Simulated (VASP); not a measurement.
Calculation: revPBE GGA, VASP's PBE PAW potentials (set 64) (plane waves; VASP).

VASP ran on this input.

**KPOINTS**
```
k-points along high-symmetry lines
10
Line-mode
Reciprocal
  0.000000   0.000000   0.000000 ! GAMMA
 -0.000000   0.500000   0.000000 ! M

 -0.000000   0.500000   0.000000 ! M
 -0.333333   0.666667   0.000000 ! K

 -0.333333   0.666667   0.000000 ! K
  0.000000   0.000000   0.000000 ! GAMMA

  0.000000   0.000000   0.000000 ! GAMMA
  0.000000   0.000000   0.500000 ! A

  0.000000   0.000000   0.500000 ! A
 -0.000000   0.500000   0.500000 ! L

 -0.000000   0.500000   0.500000 ! L
 -0.333333   0.666667   0.500000 ! H

 -0.333333   0.666667   0.500000 ! H
  0.000000   0.000000   0.500000 ! A

 -0.000000   0.500000   0.500000 ! L
 -0.000000   0.500000   0.000000 ! M

 -0.333333   0.666667   0.500000 ! H
 -0.333333   0.666667   0.000000 ! K
```

INCAR:
```
SYSTEM = Zn
PREC = Accurate
ENCUT = 520
EDIFF = 1E-7
NELM = 100
ALGO = Normal
LREAL = .FALSE.
LASPH = .TRUE.
ISMEAR = 0
SIGMA = 0.05
GGA = RE
LMAXMIX = 4
LWAVE = .FALSE.
LCHARG = .FALSE.
LORBIT = 11
ICHARG = 11
```

### POSCAR
```
Zn
1
    1.3530704436    -2.3435872027     0.0000000000
    1.3530704436     2.3435872027     0.0000000000
    0.0000000000     0.0000000000     4.9206857161
Zn
2
Direct
  0.3333330000   0.6666670000   0.2500000000
  0.6666670000   0.3333330000   0.7500000000
```

POTCAR, in this order: Zn (PBE.64 set). Program: vasp_std. Read from the step before: CHGCAR.

The run wrote:

### OUTCAR
```
 ion  position               nearest neighbor table
   1  0.333  0.667  0.250-   2 2.91   2 2.91   2 2.91   2 2.91   2 2.91   2 2.91
   2  0.667  0.333  0.750-   1 2.91   1 2.91   1 2.91   1 2.91   1 2.91   1 2.91
  LATTYP: Found a hexagonal cell.
 ALAT       =     2.7061412753
 C/A-ratio  =     1.8183402918
 Subroutine PRICEL returns:
 Original cell was already a primitive cell.
 Subroutine GETGRP returns: Found 24 space group operations
The static configuration has the point symmetry D_3d.
 The point group associated with its full space group is D_6h.
The dynamic configuration has the point symmetry D_3d.
 Subroutine INISYM returns: Found 24 space group operations
   k-points           NKPTS =     90   k-points in BZ     NKDIM =     90   number of bands    NBANDS=     16
   number of dos      NEDOS =    301   number of ions     NIONS =      2
   total plane-waves  NPLWV =  16000
   dimension x,y,z NGX =    20 NGY =   20 NGZ =   40
   dimension x,y,z NGXF=    40 NGYF=   40 NGZF=   80
   ions per type =               2
   PREC   = accura    normal or accurate (medium, high low for compatibility)
   ISTART =      0    job   : 0-new  1-cont  2-samecut
   ICHARG =     11    charge: 1-file 2-atom 10-const
   ISPIN  =      1    spin polarized calculation?
   LNONCOLLINEAR =      F non collinear calculations
   LSORBIT =      F    spin-orbit coupling
...
```

**OSZICAR**
```
       N       E                     dE             d eps       ncg     rms          rms(c)
DAV:   1     0.952662615180E+02    0.95266E+02   -0.12921E+04  2952   0.237E+03
DAV:   2     0.210929075069E+01   -0.93157E+02   -0.91508E+02  2944   0.298E+02
DAV:   3    -0.557719425182E+00   -0.26670E+01   -0.26580E+01  3536   0.604E+01
DAV:   4    -0.565638572127E+00   -0.79191E-02   -0.79185E-02  3488   0.340E+00
DAV:   5    -0.565651080675E+00   -0.12509E-04   -0.12508E-04  3416   0.110E-01
DAV:   6    -0.565651120830E+00   -0.40156E-07   -0.40306E-07  3456   0.575E-03
   1 F= -.56565112E+00 E0= -.56336378E+00  d E =-.457467E-02
```

**OUTCAR**
```
 val. band max:        3.0714045234   @ k =  -0.0370   0.5185   0.5000

 cond. band min:       3.0908695168   @ k =  -0.3333   0.6667   0.0000



 k-point     1 :       0.0000    0.0000    0.0000
  band No.  band energies     occupation
      1      -7.1462      2.00000
      2      -5.4024      2.00000
      3      -4.7575      2.00000
      4      -4.5574      2.00000
      5      -4.5574      2.00000
      6      -4.5052      2.00000
      7      -4.5052      2.00000
      8      -4.2306      2.00000
      9      -4.2306      2.00000
     10      -4.0124      2.00000
     11      -4.0124      2.00000
     12      -0.3857      2.00000
     13       0.2436      2.00000
     14      17.1508      0.00000
     15      19.7657      0.00000
     16      19.7661      0.00000

 k-point     2 :       0.0000    0.0556    0.0000
  band No.  band energies     occupation
      1      -7.0577      2.00000
      2      -5.3666      2.00000
      3      -4.7498      2.00000
      4      -4.5647      2.00000
      5      -4.5375      2.00000
      6      -4.5141      2.00000
      7      -4.4864      2.00000
      8      -4.2476      2.00000
      9      -4.2388      2.00000
     10      -4.0589      2.00000
     11      -4.0109      2.00000
     12      -0.2474      2.00000
     13       0.2924      2.00000
     14      17.2431      0.00000
     15      18.1205      0.00000
     16      18.9099      0.00000

 k-point     3 :       0.0000    0.1111    0.0000
  band No.  band energies     occupation
      1      -6.7953      2.00000
      2      -5.2691      2.00000
      3      -4.7339      2.00000
      4      -4.5800      2.00000
      5      -4.5312      2.00000
      6      -4.4797      2.00000
      7      -4.4320      2.00000
      8      -4.3087      2.00000
      9      -4.2615      2.00000
     10      -4.1650      2.00000
     11      -4.0078      2.00000
     12       0.1448      2.00000
     13       0.4449      2.00000
     14      15.5768      0.00000
...
```

The density is held fixed in this step, so its total energy and stress have no physical meaning.

The printed band edges don't mark a gap: zinc is a metal, and they are only the levels nearest the Fermi level among the k-points sampled along the path.

The crystal is Zn in the hcp structure. It was relaxed first.
